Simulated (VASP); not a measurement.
Runs of VASP 6.6.1 on EuMo. Symmetry: Pm-3m, No. 221, cubic system. Conventional cell: a = 3.531 Å, b = 3.531 Å, c = 3.531 Å, α = 90.00°, β = 90.00°, γ = 90.00°. Around Eu (site symmetry m-3m) lie 8 Mo at 3.06 Å. Around Mo (site symmetry m-3m) lie 8 Eu at 3.06 Å. The cell was built by a generator and needn't be a form met in nature.

```tsv
task	level	spin	gap on the mesh (eV)	pressure (GPa)	moment (μB)
single point	r2SCAN	collinear, antiferromagnetic start	none	6.1	4.10
single point	r2SCAN	off	none	(a)	-
band structure	PBEsol	collinear, ferromagnetic start	-	-	(b)
single point	r2SCAN	collinear, ferromagnetic start	none	5.1	8.94
single point	r2SCAN	collinear, ferrimagnetic start	none	6.0	4.10
single point	r2SCAN	collinear, random start	none	6.0	4.10
```

Alike in all rows: potentials or basis VASP PAW PBE potentials, release 64 (Eu, Mo_sv); cell as given; k mesh 6 × 6 × 6; cutoff (eV) 520; smearing fermi-dirac 0.05 eV.

**Question.** Fill in the values left out.

**Answer.** (a) -8.1; (b) 5.64.

Caveats: the PAW data sets were made with another functional, which shifts forces and pressure a little; without U or exact exchange the f levels are misplaced, which can close gaps and shift moments and volumes; spin-orbit coupling is left out, which moves the levels of the heavy elements (some runs).

A k mesh can miss the band edges, and the runs leave out spin-orbit coupling on Eu, Mo.

A gap of «none» marks a metal or a gap under the smearing width.

Wall times with 2 atoms in the input: PBEsol band structure, 5.8 min on one MPI rank of Intel Xeon 6975P-C (Granite Rapids); r2SCAN single point (5 runs), 3.6 to 8.9 min each on one MPI rank of Intel Xeon Platinum 8259CL (Skylake/Cascade Lake). Launch command: `mpirun -np 1 vasp_std > vasp.out`. The times give a sense of scale, and aren't a controlled comparison. The hosts were shared with other jobs, which can slow a run.
